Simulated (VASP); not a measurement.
# Settings for CH₄S: saddle point by the improved dimer method

CH₄S, molecule in box, 6 atoms in the cell. PBE, improved dimer method; PAW potentials C, S, H (PBE set). VASP 6.6.1.

Wanted: barrier within 0.005 eV; imaginary frequency within 25 cm⁻¹.

Path: methyl rotation in CH3SH.

The series start from Force threshold EDIFFG (eV/Å): -0.02; Electronic threshold EDIFF (eV): 1e-7; Difference formula and dimer length: forward, 0.01 A; Step settings: default; Least rotation MINROT (rad): default. Each series keeps the choices made before it, and each single choice may use up half of a tolerance. Times cover all steps of a run.

## Force threshold EDIFFG (eV/Å)

| Force threshold EDIFFG (eV/Å) | Barrier (eV) | Imaginary frequency (cm⁻¹) | Time (s) |
|---|---|---|---|
| -0.1 | 0.0500 | 260 | 202 |
| -0.05 | 0.0496 | 233 | 230 |
| -0.02 | 0.0496 | 233 | 240 |
| -0.01 | 0.0496 | 237 | 258 |
| -0.005 (reference) | 0.0496 | 236 | 258 |

## Electronic threshold EDIFF (eV)

| Electronic threshold EDIFF (eV) | Barrier (eV) | Imaginary frequency (cm⁻¹) | Time (s) |
|---|---|---|---|
| 0.0001 | no result | no result | 448 |
| 1e-5 | 0.0496 | 236 | 196 |
| 1e-6 | 0.0496 | 234 | 203 |
| 1e-7 | 0.0496 | 233 | 230 |
| 1e-8 (reference) | 0.0496 | 233 | 245 |

## Difference formula and dimer length

| Difference formula and dimer length | Barrier (eV) | Imaginary frequency (cm⁻¹) | Time (s) |
|---|---|---|---|
| forward, 0.01 A | 0.0496 | 236 | 196 |
| central, 0.01 A | 0.0496 | 235 | 210 |
| forward, 0.003 A | no result | no result | 461 |
| forward, 0.03 A | 0.0496 | 236 | 202 |
| central, 0.03 A | 0.0496 | 236 | 221 |

## Step settings

| Step settings | Barrier (eV) | Imaginary frequency (cm⁻¹) | Time (s) |
|---|---|---|---|
| default | 0.0496 | 236 | 196 |
| STEP_MAX 0.2 | 0.0496 | 236 | 201 |
| STEP_MAX 0.3, STEP_SIZE 0.03 | 0.0496 | 232 | 205 |
| STEP_MAX 0.05 | 0.0496 | 236 | 200 |

## Least rotation MINROT (rad)

| Least rotation MINROT (rad) | Barrier (eV) | Imaginary frequency (cm⁻¹) | Time (s) |
|---|---|---|---|
| default | 0.0496 | 236 | 196 |
| 0.05 | 0.0496 | 235 | 198 |
| 0.001 | 0.0496 | 236 | 201 |

## Question

The rows run from the loosest to the tightest (no order: difference formula and dimer length, step settings, least rotation MINROT). For each series: choose the loosest value from which every tighter one stays within half of the tolerance; where there is no order, keep the first row unless others stay within half of the tolerance and take at least 30 % less time, and then take the fastest.

## Answer

- Force threshold EDIFFG (eV/Å): -0.05
- Electronic threshold EDIFF (eV): 1e-5
- Difference formula and dimer length: forward, 0.01 A
- Step settings: default
- Least rotation MINROT (rad): default

- Force threshold EDIFFG (eV/Å): the chosen run and the next tighter one took the same steps, so the threshold itself isn't tested here.

## All choices together

| Input | Barrier (eV) | Imaginary frequency (cm⁻¹) | Time (s) |
|---|---|---|---|
| the axis left out of POSCAR (naive) | crashed | crashed | 105 |
| chosen settings | 0.0496 | 236 | 196 |
| reference settings throughout | 0.0496 | 236 | 290 |

The tolerance is met.

## The input

INCAR.step1:
```
ALGO = Normal
EDIFF = 1E-7
EDIFFG = -0.005
ENCUT = 400
IBRION = 2
ISIF = 2
ISMEAR = 0
ISYM = 0
LASPH = True
LCHARG = False
LREAL = False
LWAVE = False
NELM = 100
NSW = 100
POTIM = 0.5
PREC = Normal
SIGMA = 0.01
```

INCAR.step2:
```
ALGO = Normal
EDIFF = 1E-7
ENCUT = 400
IBRION = 5
ISMEAR = 0
ISYM = 0
LASPH = True
LCHARG = False
LREAL = False
LWAVE = False
NELM = 100
NFREE = 2
NSW = 1
POTIM = 0.015
PREC = Normal
SIGMA = 0.01
```

INCAR.step3:
```
ALGO = Normal
EDIFF = 1E-5
EDIFFG = -0.05
ENCUT = 400
IBRION = 44
ISMEAR = 0
ISYM = 0
LASPH = True
LCHARG = False
LREAL = False
LWAVE = False
NELM = 100
NSW = 600
PREC = Normal
SIGMA = 0.01
```

KPOINTS:
```
k-points
0
Gamma
  1 1 1
```

POSCAR.step1:
```
H4CS
1.0
    9.0000000000      0.0000000000      0.0000000000
    0.0000000000      9.5000000000      0.0000000000
    0.0000000000      0.0000000000      9.0000000000
C S H
1 1 4
Direct
    0.4840899444      0.5826884211      0.4999848260
    0.4840899444      0.3917015789      0.4999848260
    0.6319820556      0.3750286316      0.4999848260
    0.3680179444      0.6155209474      0.4999848260
    0.5374457222      0.6249713684      0.5991247149
    0.5374457222      0.6249713684      0.4008449371
```

POSCAR.step2:
```
H4CS
1.0
    9.0000000000      0.0000000000      0.0000000000
    0.0000000000      9.5000000000      0.0000000000
    0.0000000000      0.0000000000      9.0000000000
C S H
1 1 4
Direct
    0.4833099074      0.5826884211      0.4986337622
    0.4833099074      0.3917015789      0.4986337622
    0.6312020185      0.3750286316      0.4986337622
    0.4252739074      0.6155209474      0.5991550629
    0.5958454586      0.6249713684      0.5019962477
    0.4241301340      0.6249713684      0.4028563588
```

POSCAR.step3:
```
H4CS
1.0
    9.0000000000      0.0000000000      0.0000000000
    0.0000000000      9.5000000000      0.0000000000
    0.0000000000      0.0000000000      9.0000000000
C S H
1 1 4
Direct
    0.4833099074      0.5826884211      0.4986337622
    0.4833099074      0.3917015789      0.4986337622
    0.6312020185      0.3750286316      0.4986337622
    0.4252739074      0.6155209474      0.5991550629
    0.5958454586      0.6249713684      0.5019962477
    0.4241301340      0.6249713684      0.4028563588

   -0.0075721464     -0.0017385658     -0.0113977525
    0.0042513638      0.0010270380      0.0249235061
    0.0032892807     -0.0080503478     -0.7134736945
   -0.3500182842     -0.0627156863     -0.1866479799
   -0.0211619827      0.0021803868      0.4334451175
    0.3201943941      0.0537737757     -0.1871422817
```

POSCAR.step4:
```
H4CS
1.0
    9.0000000000      0.0000000000      0.0000000000
    0.0000000000      9.5000000000      0.0000000000
    0.0000000000      0.0000000000      9.0000000000
C S H
1 1 4
Direct
    0.4819448411      0.5831548458      0.5007490521
    0.4838913372      0.3907418253      0.4961578442
    0.6325982823      0.3739741671      0.4980658076
    0.4241789098      0.6195199617      0.6010010702
    0.5957391421      0.6239761117      0.5018138216
    0.4247025128      0.6235107032      0.4019166865
```

Commands (each step's output is kept before the next begins):
```
cat potpaw_PBE.64/C/POTCAR potpaw_PBE.64/S/POTCAR potpaw_PBE.64/H/POTCAR > POTCAR
cp INCAR.step1 INCAR
cp POSCAR.step1 POSCAR
mpirun -np 4 vasp_gam > vasp.out
cp INCAR.step2 INCAR
cp POSCAR.step2 POSCAR
mpirun -np 4 vasp_gam > vasp.out
# the block under the positions in POSCAR is the starting axis: the most unstable mode of the Hessian, divided by the root of the mass
cp INCAR.step3 INCAR
cp POSCAR.step3 POSCAR
mpirun -np 4 vasp_gam > vasp.out
# POSCAR: the saddle point
cp INCAR.step2 INCAR
cp POSCAR.step4 POSCAR
mpirun -np 4 vasp_gam > vasp.out
```

The chosen input took VASP 6.6.1 196 s on 4 cores (AMD EPYC 9R45 (Zen 5)), a shared host.
